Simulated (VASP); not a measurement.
Consider the following.

```
CELL_PARAMETERS angstrom
      0.00000     1.99919     1.99919
      1.99919     0.00000     1.99919
      1.99919     1.99919     0.00000
ATOMIC_POSITIONS crystal
  Ag 0.00000 0.00000 0.00000
```

Computed with LDA (Ceperley-Alder, Perdew-Zunger), VASP's LDA PAW potentials (set 64) (plane waves; VASP 6.6.1). Numerical set-up: 480 eV cut-off, 18×18×18 Γ-centred mesh, first-order Methfessel-Paxton smearing of 0.10 eV, potentials Ag.

Each row applies one change to this cell, which was relaxed at other settings and keeps the small stress of the first row; at a fixed cut-off the stress holds a Pulay part, so it need not integrate to ΔE exactly. Stress is in GPa, positive when the cell is compressed.

```csv
change,ΔE (meV/atom),σxx,σyy,σzz,"largest shear component, with its sign (GPa)",largest force (eV/Å)
none,0.0,0.59,0.59,0.59,0.00,0.000
uniaxial strain of +0.5 % along z,-0.1,-0.01,-0.01,-0.28,0.00,0.000
uniaxial strain of -0.5 % along z,0.5,1.24,1.24,1.48,0.00,0.000
uniaxial strain of +1.0 % along z,0.2,-0.58,-0.58,-1.15,0.00,0.000
uniaxial strain of -1.0 % along z,1.5,1.90,1.90,2.41,0.00,0.000
uniaxial strain of +1.5 % along z,1.0,-1.14,-1.14,-1.99,0.00,0.000
uniaxial strain of -1.5 % along z,2.9,2.58,2.58,3.38,0.00,0.000
uniaxial strain of +2.0 % along z,[?],[?],[?],[?],[?],[?]
uniaxial strain of -2.0 % along z,[?],[?],[?],[?],[?],[?]
uniaxial strain of +2.5 % along z,3.7,-2.30,-2.30,-3.39,0.00,0.000
uniaxial strain of -2.5 % along z,7.2,4.08,4.08,5.23,0.00,0.000
uniaxial strain of +3.0 % along z,5.6,-2.85,-2.85,-4.05,0.00,0.000
uniaxial strain of -3.0 % along z,10.1,4.87,4.87,6.19,0.00,0.000
```

### Question
Complete the blanks.

### Answer

- uniaxial strain of -2.0 % along z, ΔE (meV/atom): 4.8
- uniaxial strain of -2.0 % along z, σxx: 3.31
- uniaxial strain of -2.0 % along z, σyy: 3.31
- uniaxial strain of -2.0 % along z, σzz: 4.32
- uniaxial strain of -2.0 % along z, largest shear component, with its sign (GPa): 0.00
- uniaxial strain of -2.0 % along z, largest force (eV/Å): 0.000
- uniaxial strain of +2.0 % along z, ΔE (meV/atom): 2.2
- uniaxial strain of +2.0 % along z, σxx: -1.72
- uniaxial strain of +2.0 % along z, σyy: -1.72
- uniaxial strain of +2.0 % along z, σzz: -2.72
- uniaxial strain of +2.0 % along z, largest shear component, with its sign (GPa): 0.00
- uniaxial strain of +2.0 % along z, largest force (eV/Å): 0.000

Failed runs are left out, and for metals the shear rows, which the mesh's noise covers.

The compound is Ag in the fcc structure.
